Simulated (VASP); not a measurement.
A convergence study with VASP on Al (fcc): one setting is varied, all else stays as given below, so the limit is that of these other settings.

```
CELL_PARAMETERS angstrom
      0.00000     2.02500     2.02500
      2.02500     0.00000     2.02500
      2.02500     2.02500     0.00000
ATOMIC_POSITIONS crystal
  Al 0.00000 0.00000 0.00000
```

All values below come from LDA (Ceperley-Alder, Perdew-Zunger), VASP's LDA PAW potentials (set 64) (plane waves; VASP). The tightest run used: 550 eV cut-off, 25×25×25 Γ-centred mesh, tetrahedra with Blöchl corrections, potentials Al.

Task: The settings run are 3×3×3 mesh; 4×4×4 mesh; 5×5×5 mesh; 6×6×6 mesh; 7×7×7 mesh; 8×8×8 mesh; 9×9×9 mesh; 10×10×10 mesh; 11×11×11 mesh; 12×12×12 mesh; 13×13×13 mesh; 14×14×14 mesh; 15×15×15 mesh; 16×16×16 mesh; 17×17×17 mesh; 18×18×18 mesh; 19×19×19 mesh; 20×20×20 mesh; 21×21×21 mesh; 22×22×22 mesh; 23×23×23 mesh; 24×24×24 mesh; 25×25×25 mesh. From which on does the energy per atom stay within 0.005 eV/atom of the tightest run?

Result: From 15×15×15 mesh on: it is off by 0.0034 there and by no more than 0.005 in any finer run, while 14×14×14 mesh is off by 0.0052.
```
setting        E (eV/atom)  pressure (GPa)  irreducible k-points  difference judged (eV/atom)
-------------  -----------  --------------  --------------------  ---------------------------
3×3×3 mesh         -4.3810           -6.25                     4                       0.1993
4×4×4 mesh         -4.2254           -5.55                     8                       0.0437
5×5×5 mesh         -4.1393           -4.24                    10                       0.0424
6×6×6 mesh         -4.2151           -4.27                    16                       0.0334
7×7×7 mesh         -4.2006           -4.34                    20                       0.0188
8×8×8 mesh         -4.1952           -4.41                    29                       0.0135
9×9×9 mesh         -4.1631           -4.76                    35                       0.0187
10×10×10 mesh      -4.1724           -4.32                    47                       0.0093
11×11×11 mesh      -4.1819           -4.12                    56                       0.0002
12×12×12 mesh      -4.1868           -4.08                    72                       0.0051
13×13×13 mesh      -4.1807           -4.25                    84                       0.0010
14×14×14 mesh      -4.1766           -4.25                   104                       0.0052
15×15×15 mesh      -4.1783           -4.09                   120                       0.0034
16×16×16 mesh      -4.1826           -3.99                   145                       0.0009
17×17×17 mesh      -4.1835           -3.98                   165                       0.0018
18×18×18 mesh      -4.1825           -4.01                   195                       0.0008
19×19×19 mesh      -4.1806           -4.01                   220                       0.0011
20×20×20 mesh      -4.1814           -3.93                   256                       0.0004
21×21×21 mesh      -4.1826           -3.89                   286                       0.0009
22×22×22 mesh      -4.1831           -3.87                   328                       0.0014
23×23×23 mesh      -4.1821           -3.89                   364                       0.0004
24×24×24 mesh      -4.1812           -3.90                   413                       0.0005
25×25×25 mesh      -4.1817           -3.86                   455                       0.0000
```

The compound is Al in the fcc structure. The cell was not relaxed at this level.
